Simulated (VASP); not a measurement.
OSZICAR of a VASP run on SiRu (space group P2_13):

### OSZICAR
```
       N       E                     dE             d eps       ncg     rms          rms(c)
DAV:   1     0.384267688716E+03    0.38427E+03   -0.25868E+04  2480   0.867E+02
DAV:   2    -0.465720824771E+02   -0.43084E+03   -0.41984E+03  2453   0.314E+02
DAV:   3    -0.658833918779E+02   -0.19311E+02   -0.19003E+02  2481   0.601E+01
DAV:   4    -0.662231114050E+02   -0.33972E+00   -0.33886E+00  2432   0.728E+00
DAV:   5    -0.662303303150E+02   -0.72189E-02   -0.72153E-02  2550   0.102E+00    0.320E+01
DAV:   6    -0.634699107982E+02    0.27604E+01   -0.23556E+01  2337   0.263E+01    0.748E+00
DAV:   7    -0.629929226950E+02    0.47699E+00   -0.32691E+00  2335   0.896E+00    0.723E+00
DAV:   8    -0.628855354371E+02    0.10739E+00   -0.45834E-01  2266   0.366E+00    0.729E-01
DAV:   9    -0.628847339127E+02    0.80152E-03   -0.15624E-02  2574   0.562E-01    0.462E-01
DAV:  10    -0.628844236911E+02    0.31022E-03   -0.24633E-03  2362   0.300E-01    0.104E-01
DAV:  11    -0.628843978509E+02    0.25840E-04   -0.23089E-04  2383   0.772E-02    0.459E-02
DAV:  12    -0.628843965128E+02    0.13381E-05   -0.15348E-05  2357   0.200E-02    0.100E-02
DAV:  13    -0.628843931744E+02    0.33384E-05   -0.20523E-06  1450   0.778E-03    0.327E-03
DAV:  14    -0.628843926741E+02    0.50027E-06   -0.23917E-07  1218   0.245E-03
   1 F= -.62884393E+02 E0= -.62878903E+02  d E =-.109785E-01
```

Which electronic solver shows in the log?

It is blocked Davidson (ALGO = Normal, or the opening steps of other solvers). The INCAR had ALGO = Normal.

Can the final energy be trusted as converged?

Only as far as the electronic loop goes: that converged, but the plane-wave basis is too small for a trustworthy energy, with ENCUT lowered from 300 to 210 eV. The log can't show this. The loop stopped with EDIFF = 1E-6, NELM = 100 (PBE GGA, plane waves, VASP's PBE PAW potentials (set 64)).

The structure comes from a computed database's SiRu entry; how it stands against other phases isn't given here. The cell was not relaxed at this level. The run is one of a series of settings (ENCUT = 210 against the base run), some of them coarse on purpose.
